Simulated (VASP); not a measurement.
# Cobalt under strain

How does the pressure of Cobalt answer to a change of volume? The bands are shown for each cell. All runs use r2SCAN. Left out of this account: 1 further run (fields: a reference on another mesh). The start is a cell from a database of measured crystal structures.

Main program and level: VASP 6.6.1; r2SCAN, spin-polarised from a ferromagnetic start; plane waves and PAW (Co).

### 1. The structure

Symmetry: P6_3/mmc, No. 194, hexagonal system. The conventional cell has a = 2.507 Å, b = 2.507 Å, c = 4.070 Å, α = 90.00°, β = 90.00°, γ = 120.00°. Co has 12 Co at 2.50 to 2.51 Å nearest.

Coordinates:

```
Co
1.0
     2.50740    0.00000    0.00000
    -1.25370    2.17147    0.00000
     0.00000    0.00000    4.06990
Co
2
Direct
  0.33333 0.66667 0.25000
  0.66667 0.33333 0.75000
```

### 2. Bands, cell as listed

The mesh alone shows little of the dispersion and can miss band extrema, so KPOINTS_OPT adds a path through the symmetry points after the self-consistent cycle. r2SCAN adds the kinetic-energy density, costs more than a GGA and is run with LASPH.

The input, INCAR:

```
SYSTEM = Co
PREC = Accurate
ENCUT = 400
EDIFF = 1E-06
NELM = 100
ISMEAR = -1
SIGMA = 0.05
LREAL = .FALSE.
ALGO = Normal
METAGGA = R2SCAN
LASPH = .TRUE.
NBANDS = 25
ISPIN = 2
MAGMOM = 2 2
LMAXMIX = 4
LORBIT = 11
LWAVE = .FALSE.
LCHARG = .FALSE.
KPAR = 2
```

The input, POSCAR:

```
Co
1.0
    2.5074000000      0.0000000000      0.0000000000
   -1.2537000000      2.1714720974      0.0000000000
    0.0000000000      0.0000000000      4.0699000000
Co
2
Direct
    0.3333333333      0.6666666667      0.2500000000
    0.6666666667      0.3333333333      0.7500000000
```

The input, KPOINTS:

```
Automatic mesh
0
Gamma
18 18 10
0 0 0
```

The input, KPOINTS_OPT:

```
Line mode
16
Line-mode
Reciprocal
  0.00000000   0.00000000   0.00000000 GAMMA
  0.50000000   0.00000000   0.00000000 M

  0.50000000   0.00000000   0.00000000 M
  0.33333333   0.33333333   0.00000000 K

  0.33333333   0.33333333   0.00000000 K
  0.00000000   0.00000000   0.00000000 GAMMA

  0.00000000   0.00000000   0.00000000 GAMMA
  0.00000000   0.00000000   0.50000000 A

  0.00000000   0.00000000   0.50000000 A
  0.50000000   0.00000000   0.50000000 L

  0.50000000   0.00000000   0.50000000 L
  0.33333333   0.33333333   0.50000000 H

  0.33333333   0.33333333   0.50000000 H
  0.00000000   0.00000000   0.50000000 A

  0.50000000   0.00000000   0.50000000 L
  0.50000000   0.00000000   0.00000000 M

  0.33333333   0.33333333   0.00000000 K
  0.33333333   0.33333333   0.50000000 H
```

PAW data sets: Co (PBE family, release 64).

Started as:

```
mpirun -np 2 vasp_std
```

Output:

```text
[banner, memory and clock lines left out]
running    2 mpi-ranks, on    1 nodes
 distrk:  each k-point on    1 cores,    2 groups
 distr:  one band on    1 cores,    1 groups

 POSCAR found type information on POSCAR Co
 POSCAR found :  1 types and       2 ions
|                                                                             |
|               ----> ADVICE to this user running VASP <----                  |
|                                                                             |
|     You enforced a specific xc type in the INCAR file but a different       |
|     [... a line on the potential file left out ...]
|     I HOPE YOU KNOW WHAT YOU ARE DOING!                                     |
|                                                                             |

 LDA part: xc-table for (None), standard interpolation
 POSCAR, INCAR and KPOINTS ok, starting setup
 FFT: planning ... GRIDC
 FFT: planning ... GRID_SOFT
 FFT: planning ... GRID
 WAVECAR not read
 entering main loop
       N       E                     dE             d eps       ncg     rms          rms(c)
DAV:   1     0.660348446663E+02    0.66035E+02   -0.65607E+03 24088   0.842E+02
DAV:   2    -0.256808720945E+02   -0.91716E+02   -0.80569E+02 23241   0.177E+02
DAV:   3    -0.314191632980E+02   -0.57383E+01   -0.55349E+01 25826   0.501E+01
DAV:   4    -0.315129605856E+02   -0.93797E-01   -0.93693E-01 29290   0.565E+00
DAV:   5    -0.315155445556E+02   -0.25840E-02   -0.25826E-02 28346   0.914E-01    0.171E+01
DAV:   6    -0.270948147516E+02    0.44207E+01   -0.91995E+00 30507   0.617E+01    0.102E+01
DAV:   7    -0.263932492701E+02    0.70157E+00   -0.16548E+00 30215   0.196E+01    0.473E+00
DAV:   8    -0.264141391489E+02   -0.20890E-01   -0.96843E-02 28415   0.219E+00    0.207E+00
DAV:   9    -0.263976419939E+02    0.16497E-01   -0.19038E-02 32194   0.120E+00    0.690E-01
DAV:  10    -0.263960035661E+02    0.16384E-02   -0.20934E-03 32299   0.657E-01    0.200E-01
DAV:  11    -0.263960112540E+02   -0.76878E-05   -0.73964E-04 32571   0.349E-01    0.823E-02
DAV:  12    -0.263960339581E+02   -0.22704E-04   -0.75814E-05 26744   0.717E-02    0.549E-02
DAV:  13    -0.263960612500E+02   -0.27292E-04   -0.32205E-05 30606   0.428E-02    0.147E-02
DAV:  14    -0.263960648363E+02   -0.35863E-05   -0.54969E-06 26905   0.151E-02    0.619E-03
DAV:  15    -0.263960646619E+02    0.17439E-06   -0.55555E-07 21283   0.464E-03
   1 F= -.26396065E+02 E0= -.26389143E+02  d E =-.138426E-01  mag=     3.5557
 Start KPOINTS_OPT (optional k-point list driver)
k-point batch [1-144\144]
       N       E                     dE             ncg
DAV:   1     0.343927039476E+05   -0.52118E+05    15608
DAV:   2     0.213793546208E+05   -0.13013E+05    15133
DAV:   3     0.205667225920E+05   -0.81263E+03    17198
DAV:   4     0.205535817056E+05   -0.13141E+02    19495
DAV:   5     0.205532669914E+05   -0.31471E+00    17993
DAV:   6     0.205532533980E+05   -0.13593E-01    19665
DAV:   7     0.205532532511E+05   -0.14681E-03    17319
DAV:   8     0.205532532470E+05   -0.41908E-05    13705
DAV:   9     0.205532532465E+05   -0.49343E-06    12811
```

It took 2.1 min on 2 MPI ranks of Intel Xeon 6975P-C (Granite Rapids), shared host; peak memory 0.59 GiB.

The logs omit lines about the potential files and the build; timing stands in the text.

Parts of OUTCAR (step 2):

```text
ion  position               nearest neighbor table
   1  0.333  0.667  0.250-   2 2.50   2 2.50   2 2.50   2 2.50   2 2.50   2 2.50
   2  0.667  0.333  0.750-   1 2.50   1 2.50   1 2.50   1 2.50   1 2.50   1 2.50

  LATTYP: Found a hexagonal cell.
 ALAT       =     2.5074000000
 C/A-ratio  =     1.6231554598

 Subroutine GETGRP returns: Found 24 space group operations
 (whereof 12 operations were pure point group operations)

The static configuration has the point symmetry D_3d.
 The point group associated with its full space group is D_6h.

 Found    222 irreducible k-points:

   k-points           NKPTS =    222   k-points in BZ     NKDIM =    222   number of bands    NBANDS=     25

   dimension x,y,z NGX =    16 NGY =   16 NGZ =   28
   dimension x,y,z NGXF=    32 NGYF=   32 NGZF=   56

   ENCUT  =  400.0 eV  29.40 Ry    5.42 a.u.   4.09  4.09  6.64*2*pi/ulx,y,z

   NELECT =      18.0000    total number of electrons

 k-points in reciprocal lattice and weights: Automatic mesh
   0.00000000  0.00000000  0.00000000       0.000
   0.05555556  0.00000000  0.00000000       0.002
   0.11111111  0.00000000  0.00000000       0.002
   0.16666667 -0.00000000  0.00000000       0.002
   0.22222222 -0.00000000  0.00000000       0.002
   0.27777778  0.00000000  0.00000000       0.002
   0.33333333  0.00000000  0.00000000       0.002
   0.38888889 -0.00000000  0.00000000       0.002
   0.44444444 -0.00000000  0.00000000       0.002
[...]
0.33333333  0.27777778  0.50000000       0.004
   0.33333333  0.33333333  0.50000000       0.001

 average (electrostatic) potential at core
       1 -83.5134       2 -83.5134

 E-fermi :  10.0375

 spin component 1
 k-point     1 :       0.0000    0.0000    0.0000
  band No.  band energies     occupation
    ...
      8       7.2903      1.00000
      9       7.2904      1.00000
     10       8.3288      1.00000
     11       8.3289      1.00000
     12       9.7683      0.99543
     13      15.9507      0.00000
     14      32.5715      0.00000
     15      34.9415      0.00000
     16      34.9417      0.00000
     17      35.6712      0.00000
    ...

 k-point     2 :       0.0556    0.0000    0.0000
  band No.  band energies     occupation
    ...
      7       7.0210      1.00000
      8       7.2409      1.00000
      9       7.2602      1.00000
     10       7.9890      1.00000
     11       8.3417      1.00000
     12      10.2353      0.01879
     13      15.9744      0.00000
     14      31.6027      0.00000
     15      33.3717      0.00000
     16      33.6141      0.00000
    ...

 k-point     3 :       0.1111    0.0000    0.0000
  band No.  band energies     occupation
    ...
      7       7.0184      1.00000
      8       7.1471      1.00000
      9       7.1777      1.00000
     10       7.5305      1.00000
     11       8.3740      1.00000
     12      11.1512      0.00000
     13      16.0502      0.00000
     14      29.1288      0.00000
     15      31.9222      0.00000
     16      32.5157      0.00000
    ...

 k-point     4 :       0.1667   -0.0000    0.0000
  band No.  band energies     occupation
    ...
      7       7.1069      1.00000
      8       7.1450      1.00000
      9       7.3059      1.00000
     10       7.3447      1.00000
     11       8.4140      1.00000
     12      12.2329      0.00000
     13      16.1908      0.00000
     14      26.4424      0.00000
     15      30.3356      0.00000
     16      31.8249      0.00000
    ...

 k-point     5 :       0.2222   -0.0000    0.0000
  band No.  band energies     occupation
    ...
      7       7.1639      1.00000
      8       7.3931      1.00000
      9       7.4056      1.00000
     10       7.5952      1.00000
     11       8.4521      1.00000
     12      13.4254      0.00000
     13      16.4083      0.00000
     14      23.8378      0.00000
     15      28.8985      0.00000
     16      31.0114      0.00000
    ...

 k-point     6 :       0.2778    0.0000    0.0000
  band No.  band energies     occupation
    ...
      7       7.0386      1.00000
      8       7.7104      1.00000
      9       7.7693      1.00000
     10       7.8735      1.00000
     11       8.4832      1.00000
     12      14.7095      0.00000
     13      16.6752      0.00000
     14      21.4422      0.00000
     15      27.6412      0.00000
     16      29.1330      0.00000
    ...

  Total       -1.2982825     -1.2982825     -1.1947183      0.0000000     -0.0000000      0.0000000
  in kB      -93.8681342    -93.8681342    -86.3802530      0.0000000     -0.0000000      0.0000000
  external PRESSURE =     -91.3721738 kB  Pullay stress =       0.0000000 kB

  energy-cutoff  :      400.00
  volume of cell :       22.16
      direct lattice vectors                 reciprocal lattice vectors
     2.507400000  0.000000000  0.000000000     0.398819494  0.230258542  0.000000000
    -1.253700000  2.171472097  0.000000000     0.000000000  0.460517085  0.000000000
     0.000000000  0.000000000  4.069900000     0.000000000  0.000000000  0.245706283

 POSITION                                       TOTAL-FORCE (eV/Angst)
 -----------------------------------------------------------------------------------
     -0.00000      1.44765      1.01747         0.000000      0.000000      0.000000
      1.25370      0.72382      3.05242        -0.000000     -0.000000      0.000000
 -----------------------------------------------------------------------------------
    total drift:                                0.000000      0.000000     -0.000000

  FREE ENERGIE OF THE ION-ELECTRON SYSTEM (eV)
  ---------------------------------------------------
  free  energy   TOTEN  =       -26.3960646619 eV

  energy  without entropy=      -26.3822220886  energy(sigma->0) =      -26.38914338

 total charge
# of ion       s       p       d       tot
------------------------------------------
    1        0.503   0.543   7.204   8.251
    2        0.503   0.543   7.204   8.251
--------------------------------------------------
tot          1.006   1.087  14.409  16.501

 magnetization (x)
# of ion       s       p       d       tot
------------------------------------------
    1       -0.011  -0.082   1.942   1.849
    2       -0.011  -0.082   1.942   1.849
--------------------------------------------------
tot         -0.023  -0.164   3.884   3.698

[... 6 further parts left out ...]
```

The magnetic state follows from one typed start and may not be the lowest. SCAN-type functionals tend to overstate the moments of itinerant magnets. The PAW data sets were made with PBE, which is usual practice but a small mismatch for other functionals. At this level the cell is under a tension of 9.1 GPa, so at these settings it is away from equilibrium.

This step gave:

```yaml
scf_cycles: 15
electrons: 18
bands: 25
irreducible_k_points: 222
symmetry_operations: 24
free_energy_toten: -26.40 eV
energy_at_zero_smearing: -26.39 eV
fermi_energy: 10.04 eV
pressure: -9.137 GPa
moment_of_the_cell_from_the_last_line_of_the_log: 3.556 μB
metallic: yes
```

Spin moment in the PAW sphere by atom:

```tsv
atom	spin moment in the PAW sphere (μB)
Co1	1.85
Co2	1.85
```

Spin up. Electronic bands along the path, in eV, zero at the Fermi level; # counts the bands kept:

```tsv
point	#7	#8	#9	#10	#11	#12	#13	#14
Γ	-3.06	-2.75	-2.75	-1.71	-1.71	-0.27	5.91	22.53
0.53 of the way	-2.97	-2.39	-2.35	-2.22	-1.56	4.41	6.59	11.86
M	-2.93	-1.55	-1.51	-1.41	0.81	2.92	9.57	10.30
0.47 of the way	-2.87	-1.66	-1.61	-1.54	1.77	3.44	10.39	10.71
K	-2.69	-1.77	-1.77	-1.71	4.14	5.03	5.03	12.34
0.47 of the way	-2.92	-2.58	-2.01	-1.61	-1.54	5.45	7.00	12.06
Γ	-3.06	-2.75	-2.75	-1.71	-1.71	-0.27	5.91	22.53
0.47 of the way	-3.18	-2.48	-2.48	-2.06	-1.75	-1.75	8.79	21.59
A	-3.42	-3.42	-2.00	-2.00	-2.00	-2.00	14.92	14.92
0.47 of the way	-2.87	-2.87	-2.00	-2.00	-1.28	-1.28	15.11	15.11
L	-1.82	-1.82	-1.46	-1.46	1.38	1.38	6.92	6.92
0.47 of the way	-2.27	-2.27	-1.57	-1.57	2.80	2.80	7.13	7.13
H	-2.69	-2.69	-1.62	-1.62	5.48	5.48	7.02	7.02
0.47 of the way	-2.75	-2.75	-1.65	-1.65	-0.56	-0.56	14.09	14.09
A	-3.42	-3.42	-2.00	-2.00	-2.00	-2.00	14.92	14.92
jump to L	-1.82	-1.82	-1.46	-1.46	1.38	1.38	6.92	6.92
0.53 of the way	-1.84	-1.76	-1.50	-1.42	0.62	2.62	8.04	8.19
M	-2.93	-1.55	-1.51	-1.41	0.81	2.92	9.57	10.30
jump to K	-2.69	-1.77	-1.77	-1.71	4.14	5.03	5.03	12.34
0.53 of the way	-2.75	-2.19	-1.68	-1.68	5.10	5.24	5.24	9.57
H	-2.69	-2.69	-1.62	-1.62	5.48	5.48	7.02	7.02
```

Spin down. Electronic bands along the path, in eV, zero at the Fermi level; # counts the bands kept:

```tsv
point	#4	#5	#6	#7	#8	#9	#10	#11
Γ	-0.83	-0.83	-0.81	-0.46	-0.46	0.03	0.03	1.26
0.53 of the way	-1.97	-0.97	-0.56	-0.56	0.22	0.31	0.53	1.45
M	-2.28	-1.01	-0.94	-0.58	1.36	1.52	1.53	2.54
0.47 of the way	-2.57	-1.14	-1.09	-0.48	1.17	1.33	1.39	3.24
K	-2.89	-1.32	-1.32	-0.24	1.04	1.04	1.26	5.18
0.47 of the way	-2.34	-1.01	-0.92	-0.43	0.07	0.72	1.10	1.39
Γ	-0.83	-0.83	-0.81	-0.46	-0.46	0.03	0.03	1.26
0.47 of the way	-1.12	-0.93	-0.93	-0.61	-0.61	0.34	0.34	1.22
A	-1.58	-0.89	-0.89	-0.89	-0.89	0.91	0.91	0.91
0.47 of the way	-2.00	-1.19	-1.19	-0.23	-0.23	0.88	0.88	1.30
L	-2.43	0.01	0.01	0.13	0.13	1.46	1.46	2.11
0.47 of the way	-2.24	-1.24	-1.24	0.22	0.22	1.30	1.30	3.67
H	-2.54	-1.91	-1.91	-0.04	-0.04	1.23	1.23	6.21
0.47 of the way	-2.11	-1.45	-1.45	-0.08	-0.08	1.23	1.23	1.61
A	-1.58	-0.89	-0.89	-0.89	-0.89	0.91	0.91	0.91
jump to L	-2.43	0.01	0.01	0.13	0.13	1.46	1.46	2.11
0.53 of the way	-2.65	-0.69	-0.68	-0.07	1.09	1.42	1.51	1.94
M	-2.28	-1.01	-0.94	-0.58	1.36	1.52	1.53	2.54
jump to K	-2.89	-1.32	-1.32	-0.24	1.04	1.04	1.26	5.18
0.53 of the way	-2.79	-1.59	-1.59	-0.26	0.65	1.15	1.15	6.13
H	-2.54	-1.91	-1.91	-0.04	-0.04	1.23	1.23	6.21
```

There is no gap at this level.

[end of part 1 of 4]

[Lines on the potential files, build, host, timing and source positions are cut from VASP's logs without a mark.]

[Logs are printed without paths, hosts, clocks, repeated set-up lines and the standing remarks that a program may print on its own settings, such as how far it seeks lower states.]

[Hosts, paths, dates, database ids (printed as entryN), source tags and the programs' standing remarks are cut or masked in the printed files.]

[A measured line is paired with the nearest computed mode of its activity, which favours agreement.]

[In band tables of VASP the shares of atoms and orbitals are scaled to a sum of 1 inside the atoms' spheres.]
